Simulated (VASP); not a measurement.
Given:

```
MnSb
1.0
    4.09139     0.00000     0.00000
   -2.04570     3.54325     0.00000
    0.00000     0.00000     5.70098
Mn Sb
2 2
Direct
  0.00000   0.00000   0.00000
  0.00000   0.00000   0.50000
  0.66667   0.33333   0.75000
  0.33333   0.66667   0.25000
```

These are PBE GGA, VASP's PBE PAW potentials (set 64) (plane waves; VASP) values and carry that method's errors. Run with 300 eV cut-off, 5×5×3 Γ-centred mesh, Fermi-Dirac smearing of 0.10 eV, potentials Mn_pv Sb.

The run has a spin-polarised start. Other spin orders were not tried in this run.

Task: Give the spin-up energies of bands 12 to 25 at the high-symmetry points, in eV from the Fermi level.

Result: 
```json
[
 {"band": "12", "Γ": "-3.21", "M": "-3.30", "K": "-3.34", "A": "-3.30", "L": "-3.28", "H": "-4.48"},
 {"band": "13", "Γ": "-2.89", "M": "-3.14", "K": "-3.34", "A": "-3.13", "L": "-3.03", "H": "-3.08"},
 {"band": "14", "Γ": "-2.89", "M": "-2.93", "K": "-2.70", "A": "-3.13", "L": "-3.03", "H": "-3.08"},
 {"band": "15", "Γ": "-2.57", "M": "-2.50", "K": "-2.35", "A": "-2.49", "L": "-2.37", "H": "-2.49"},
 {"band": "16", "Γ": "-2.57", "M": "-2.35", "K": "-2.35", "A": "-2.49", "L": "-2.37", "H": "-2.49"},
 {"band": "17", "Γ": "-1.76", "M": "-2.27", "K": "-2.10", "A": "-2.49", "L": "-2.26", "H": "-2.20"},
 {"band": "18", "Γ": "-1.76", "M": "-2.27", "K": "-1.87", "A": "-2.49", "L": "-2.26", "H": "-2.20"},
 {"band": "19", "Γ": "-0.33", "M": "-1.92", "K": "-1.87", "A": "-0.45", "L": "-2.10", "H": "-1.64"},
 {"band": "20", "Γ": "0.57", "M": "-1.77", "K": "-1.75", "A": "-0.45", "L": "-2.10", "H": "-1.64"},
 {"band": "21", "Γ": "0.57", "M": "-1.76", "K": "-0.67", "A": "1.90", "L": "0.22", "H": "-1.62"},
 {"band": "22", "Γ": "2.47", "M": "-0.65", "K": "-0.67", "A": "1.90", "L": "0.22", "H": "-1.62"},
 {"band": "23", "Γ": "2.47", "M": "0.89", "K": "0.30", "A": "1.90", "L": "1.36", "H": "3.24"},
 {"band": "24", "Γ": "2.79", "M": "3.32", "K": "0.30", "A": "1.90", "L": "1.36", "H": "3.24"},
 {"band": "25", "Γ": "3.13", "M": "3.64", "K": "2.38", "A": "4.80", "L": "4.15", "H": "5.74"}
]
```

Task: Give the spin-down energies of bands 12 to 25 at the high-symmetry points, in eV from the Fermi level.

Result: 
```tsv
band	Γ	M	K	A	L	H
12	-0.99	-2.46	-2.43	-1.69	-2.09	-4.13
13	-0.07	-2.18	-2.43	-1.69	-1.63	-1.31
14	-0.07	-2.11	-2.01	-1.69	-1.63	-1.31
15	0.24	-1.15	-0.23	0.48	0.26	0.42
16	0.24	0.47	0.60	0.48	0.26	0.42
17	0.66	0.67	0.60	0.48	0.81	0.65
18	0.66	0.72	0.69	0.48	0.81	0.65
19	1.44	0.89	1.27	0.88	0.84	1.08
20	1.44	1.34	1.27	0.88	0.84	1.08
21	2.59	1.51	1.56	3.11	1.95	1.39
22	2.63	1.87	1.56	3.11	1.95	1.39
23	3.20	3.10	2.31	3.11	2.93	4.23
24	3.99	4.49	2.31	3.11	2.93	4.23
25	3.99	4.75	4.03	5.42	4.70	6.21
```

It has no gap at this level: it comes out as a metal or semimetal.

The structure comes from a computed database's MnSb entry; how it stands against other phases isn't given here. The cell was not relaxed at this level. The k-mesh is coarse (spacing up to 0.37 per Å, 2π included), so the numbers may not be converged in it.
